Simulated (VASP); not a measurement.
Method: revPBE GGA, VASP's PBE PAW potentials (set 64) (plane waves; VASP).

VASP input:

POSCAR:
```
Li2S
1
    0.0000000000     2.8799227251     2.8799227251
    2.8799227251    -0.0000000000     2.8799227251
    2.8799227251     2.8799227251    -0.0000000000
Li S
2 1
Direct
  0.2500000000   0.2500000000   0.2500000000
  0.7500000000   0.7500000000   0.7500000000
  1.0000000000   0.0000000000   0.0000000000
```

### INCAR
```
SYSTEM = Li2S
PREC = Accurate
ENCUT = 520
EDIFF = 1E-7
NELM = 100
ALGO = Normal
LREAL = .FALSE.
LASPH = .TRUE.
ISMEAR = -5
GGA = RE
LWAVE = .FALSE.
LCHARG = .TRUE.
LORBIT = 11
NEDOS = 601
ISIF = 2
LEFG = .TRUE.
```

### KPOINTS
```
Automatic mesh
0
Gamma
8 8 8
0 0 0
```

POTCAR, in this order: Li_sv S (PBE.64 set). Program: vasp_std.

The run wrote:

**OUTCAR**
```
 ion  position               nearest neighbor table
   1  0.250  0.250  0.250-   3 2.49   3 2.49   3 2.49   3 2.49
   2  0.750  0.750  0.750-   3 2.49   3 2.49   3 2.49   3 2.49
   3  0.000  0.000  0.000-   2 2.49   2 2.49   2 2.49   1 2.49   2 2.49   1 2.49   1 2.49   1 2.49
  LATTYP: Found a face centered cubic cell.
 ALAT       =     5.7598454502
 Subroutine PRICEL returns:
 Original cell was already a primitive cell.
 Subroutine GETGRP returns: Found 48 space group operations
The static configuration has the point symmetry O_h .
The dynamic configuration has the point symmetry O_h .
 Subroutine INISYM returns: Found 48 space group operations
 Subroutine IBZKPT returns following result:
 Found     29 irreducible k-points:

 Following reciprocal coordinates:
            Coordinates               Weight
  0.000000  0.000000  0.000000      1.000000
  0.125000  0.000000  0.000000      8.000000
  0.250000  0.000000  0.000000      8.000000
  0.375000  0.000000  0.000000      8.000000
  0.500000  0.000000  0.000000      4.000000
  0.125000  0.125000  0.000000      6.000000
  0.250000  0.125000  0.000000     24.000000
  0.375000  0.125000  0.000000     24.000000
  0.500000  0.125000  0.000000     24.000000
 -0.375000  0.125000  0.000000     24.000000
 -0.250000  0.125000  0.000000     24.000000
 -0.125000  0.125000  0.000000     12.000000
  0.250000  0.250000  0.000000      6.000000
  0.375000  0.250000  0.000000     24.000000
  0.500000  0.250000  0.000000     24.000000
 -0.375000  0.250000  0.000000     24.000000
 -0.250000  0.250000  0.000000     12.000000
  0.375000  0.375000  0.000000      6.000000
  0.500000  0.375000  0.000000     24.000000
 -0.375000  0.375000  0.000000     12.000000
  0.500000  0.500000  0.000000      3.000000
  0.375000  0.250000  0.125000     24.000000
  0.500000  0.250000  0.125000     48.000000
 -0.375000  0.250000  0.125000     24.000000
  0.500000  0.375000  0.125000     24.000000
 -0.375000  0.375000  0.125000     48.000000
 -0.250000  0.375000  0.125000     24.000000
 -0.375000  0.500000  0.125000     12.000000
 -0.250000  0.500000  0.250000      6.000000
   k-points           NKPTS =     29   k-points in BZ     NKDIM =     29   number of bands    NBANDS=     10
   number of dos      NEDOS =    601   number of ions     NIONS =      3
   total plane-waves  NPLWV =  27000
   dimension x,y,z NGX =    30 NGY =   30 NGZ =   30
   dimension x,y,z NGXF=    60 NGYF=   60 NGZF=   60
   ions per type =               2   1
   PREC   = accura    normal or accurate (medium, high low for compatibility)
   ISTART =      0    job   : 0-new  1-cont  2-samecut
   ICHARG =      2    charge: 1-file 2-atom 10-const
   ISPIN  =      1    spin polarized calculation?
   LNONCOLLINEAR =      F non collinear calculations
   LSORBIT =      F    spin-orbit coupling
   INIWAV =      1    electr: 0-lowe 1-rand  2-diag
   ENCUT  =  520.0 eV  38.22 Ry    6.18 a.u.   7.57  7.57  7.57*2*pi/ulx,y,z
   NELM   =    100;   NELMIN=  2; NELMDL= -5     # of ELM steps
   EDIFF  = 0.1E-06   stopping-criterion for ELM
   LREAL  =      F    real-space projection
   NLSPLINE    = F    spline interpolate recip. space projectors
   LMAXMIX     =    2 max onsite mixed and CHGCAR
   VOSKOWN=      0    Vosko Wilk Nusair interpolation
   EDIFFG = 0.1E-05   stopping-criterion for IOM
   NSW    =      0    number of steps for IOM
   NBLOCK =      1;   KBLOCK =      1    inner block; outer block
   IBRION =     -1    ionic relax: 0-MD 1-quasi-New 2-CG
   NFREE  =      0    steps in history (QN), initial steepest desc. (CG)
   ISIF   =      2    stress and relaxation
   ISYM   =      2    0-nonsym 1-usesym 2-fastsym
   TEIN   =    0.0    initial temperature
   TEBEG  =    0.0;   TEEND  =   0.0 temperature during run
...
```

File OSZICAR:
```
       N       E                     dE             d eps       ncg     rms          rms(c)
DAV:   1     0.424867211598E+02    0.42487E+02   -0.55726E+03   580   0.116E+03
DAV:   2    -0.532028865943E+01   -0.47807E+02   -0.46037E+02   750   0.203E+02
DAV:   3    -0.114725479437E+02   -0.61523E+01   -0.61343E+01  1008   0.580E+01
DAV:   4    -0.117478558495E+02   -0.27531E+00   -0.27515E+00   888   0.137E+01
DAV:   5    -0.117549452187E+02   -0.70894E-02   -0.70879E-02   860   0.191E+00    0.434E+00
DAV:   6    -0.114527292519E+02    0.30222E+00   -0.69138E-01   610   0.382E+00    0.335E+00
DAV:   7    -0.114458001978E+02    0.69291E-02   -0.20568E-01   816   0.236E+00    0.196E+00
DAV:   8    -0.114635860245E+02   -0.17786E-01   -0.44207E-02   704   0.142E+00    0.610E-01
DAV:   9    -0.114628843880E+02    0.70164E-03   -0.20726E-03   796   0.271E-01    0.267E-01
DAV:  10    -0.114641202956E+02   -0.12359E-02   -0.35621E-03   620   0.354E-01    0.181E-01
DAV:  11    -0.114640994566E+02    0.20839E-04   -0.15686E-04   814   0.885E-02    0.558E-02
DAV:  12    -0.114641157345E+02   -0.16278E-04   -0.26637E-05   648   0.337E-02    0.159E-02
DAV:  13    -0.114641167859E+02   -0.10515E-05   -0.10155E-05   790   0.173E-02    0.112E-02
DAV:  14    -0.114641167094E+02    0.76515E-07   -0.45929E-07   766   0.548E-03
   1 F= -.11464117E+02 E0= -.11464117E+02  d E =0.000000E+00
```

OUTCAR:
```
------------------------ aborting loop because EDIFF is reached ----------------------------------------
  FORCE on cell =-STRESS in cart. coord.  units (eV):
  Direction    XX          YY          ZZ          XY          YZ          ZX
  --------------------------------------------------------------------------------------
  Total        0.0576331      0.0576331      0.0576331      0.0000000      0.0000000     -0.0000000
  in kB        1.9329020      1.9329020      1.9329020      0.0000000      0.0000000     -0.0000000
  external PRESSURE =       1.9329020 kB  Pullay stress =       0.0000000 kB
  volume of cell :       47.77
      direct lattice vectors                 reciprocal lattice vectors
     0.000000000  2.879922725  2.879922725    -0.173615769  0.173615769  0.173615769
     2.879922725  0.000000000  2.879922725     0.173615769 -0.173615769  0.173615769
     2.879922725  2.879922725  0.000000000     0.173615769  0.173615769 -0.173615769
 POSITION                                       TOTAL-FORCE (eV/Angst)
 -----------------------------------------------------------------------------------
      1.43996      1.43996      1.43996        -0.000000     -0.000000     -0.000000
      4.31988      4.31988      4.31988         0.000000      0.000000      0.000000
      0.00000      0.00000      0.00000         0.000000     -0.000000      0.000000
 -----------------------------------------------------------------------------------
    total drift:                                0.000000     -0.000000      0.000000
  FREE ENERGIE OF THE ION-ELECTRON SYSTEM (eV)
  ---------------------------------------------------
  free  energy   TOTEN  =       -11.4641167094 eV

  energy  without entropy=      -11.4641167094  energy(sigma->0) =      -11.46411671

 total charge

# of ion       s       p       d       tot
------------------------------------------
    1        2.019   0.049   0.000   2.068
    2        2.019   0.049   0.000   2.068
    3        1.303   2.494   0.000   3.797
--------------------------------------------------
tot          5.340   2.592   0.000   7.933

 Electric field gradients after diagonalization (V/A^2)
 (convention: |V_zz| > |V_xx| > |V_yy|)
----------------------------------------------------------------------
 ion       V_xx      V_yy      V_zz     asymmetry (V_yy - V_xx)/ V_zz
----------------------------------------------------------------------
   1      -0.006    -0.006     0.013       0.000
   2      -0.006    -0.006     0.013       0.000
   3       0.000     0.000    -0.000       0.000
```
(Selected blocks of OUTCAR.)

The compound is Li2S in the antifluorite structure. It was relaxed first.
